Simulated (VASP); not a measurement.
Take MnO2 (rutile), against free atoms with fixed spin and no zero-point term, in VASP with PAW potentials, and its cohesive energy.

**Question.** One run gives 5.19 eV/atom. Which level is it?
A) PW91
B) PBEsol
C) revPBE
D) RPBE

**Answer.** A, PW91.  The others give 4.55 (revPBE), 5.48 (PBEsol), 4.48 (RPBE).

Only levels that ran to the end are used. Left out are those held back, those with too coarse a band path, GW runs whose mesh misses a band edge, hybrids' fits of cells that aren't cubic and levels without matching references; a question may draw on a part of the rest.
